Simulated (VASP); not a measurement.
VASP runs on Cr$_{2}$O$_{3}$ (space group R-3c) share one base input (PBE GGA, plane waves, VASP's PBE PAW potentials (set 64)) and change the settings named in each case.

**POSCAR**
```
Cr2O3
1
    2.4408240000     1.4092100000     4.3946810000
   -2.4408240000     1.4092100000     4.3946810000
    0.0000000000    -2.8184220000     4.3946810000
Cr O
4 6
Direct
  0.3498500000   0.3498500000   0.3498500000
  0.6501500000   0.6501500000   0.6501500000
  0.1501500000   0.1501500000   0.1501500000
  0.8498500000   0.8498500000   0.8498500000
  0.5516950000   0.2500000000   0.9483050000
  0.4483050000   0.7500000000   0.0516950000
  0.9483050000   0.5516950000   0.2500000000
  0.0516950000   0.4483050000   0.7500000000
  0.2500000000   0.9483050000   0.5516950000
  0.7500000000   0.0516950000   0.4483050000
```

**INCAR**
```
# general
SYSTEM   =  Cr2O3
PREC     =  Accurate
ENCUT    =  400
LREAL    =  .FALSE.   # projection in real space or not
LASPH    =  .TRUE.   # aspherical one-centre terms

# electronic loop
EDIFF    =  1E-6
NELM     =  100   # most electronic steps
ALGO     =  Normal
LMAXMIX  =  4

# smearing
ISMEAR   =  -1   # Fermi-Dirac
SIGMA    =  0.1   # width (eV)

# functional
GGA      =  PE

# spin
ISPIN    =  2

# ions
ISIF     =  2   # forces and stress, cell fixed

# output
LWAVE    =  .FALSE.
LCHARG   =  .FALSE.
LORBIT   =  11
```

KPOINTS:
```
Automatic mesh
0
Gamma
6 6 6
0.5 0.5 0.5
```

POTCAR, in this order: Cr_pv O (PBE.64 set). Program: vasp_std. The INCAR's line for the spin-polarised start is left out here.

```
change                                                                                                                                E(σ→0) (eV/atom)  pressure (GPa)  largest force (eV/Å)  moment (μB)  −TS (eV)
------------------------------------------------------------------------------------------------------------------------------------  ----------------  --------------  --------------------  -----------  --------
base run                                                                                                                                       -8.6759           18.51                 0.380        11.97   -0.0171
EDIFF = 1E-09, ENCUT = 560, KPOINTS 9×9×9 Γ-centred mesh shifted by (0.5, 0.5, 0.5)                                                            -8.6646               ?                     ?        11.97         ?
ENCUT = 240, GGA removed, SIGMA = 0.136, KPOINTS 1×1×1 Γ-centred mesh shifted by (0.5, 0.5, 0.5), POTCAR Cr_pv O (LDA.64 set)                  -9.7147         -140.80                 0.449        11.99   -0.0099
ENCUT = 280, ISMEAR = 1, SIGMA = 0.5, KPOINTS 4×4×4 Γ-centred mesh shifted by (0.5, 0.5, 0.5)                                                  -8.7654          -44.55                 0.356        12.09    0.1541
ISPIN removed, the spin start removed, KPOINTS 4×4×4 Γ-centred mesh shifted by (0.5, 0.5, 0.5)                                                 -8.3263           -0.06                 1.483            -   -0.5359
ENCUT = 200, ISMEAR = 1, ISPIN removed, the spin start removed, SIGMA = 0.2, KPOINTS 2×2×2 Γ-centred mesh shifted by (0.5, 0.5, 0.5)           -8.1631         -305.83                 1.560            -   -0.0244
ENCUT = 240, ISPIN removed, the spin start removed, SIGMA = 0.272                                                                              -8.5609         -132.49                 1.261            -   -3.0041
```

Q: Complete the blanks.

A: 
- EDIFF = 1E-09, ENCUT = 560, KPOINTS 9×9×9 Γ-centred mesh shifted by (0.5, 0.5, 0.5), pressure (GPa): 25.56
- EDIFF = 1E-09, ENCUT = 560, KPOINTS 9×9×9 Γ-centred mesh shifted by (0.5, 0.5, 0.5), largest force (eV/Å): 0.381
- EDIFF = 1E-09, ENCUT = 560, KPOINTS 9×9×9 Γ-centred mesh shifted by (0.5, 0.5, 0.5), −TS (eV): -0.0172

Energies of different potentials or functionals have different zeros.  The spin-polarised runs are ferromagnetic, with all Cr moments parallel, and the others are non-magnetic; the true ground state is antiferromagnetic and was not run here. At 400 eV the pressure can carry a Pulay error, and the large negative pressures at lower cutoffs are mostly artefacts of the small basis.

Left out are runs that ran out of time, are held back, or changed the cell or the kind of run, fixed moments of cells without a moment, rows past the twelfth, gaps on odd meshes, pressures of charged cells and columns that move by less than the noise.

The structure comes from a computed database's Cr2O3 entry; how it stands against other phases isn't given here. The cell was not relaxed at this level, forces remain on its atoms, its lattice was scaled by up to 2.5 %.
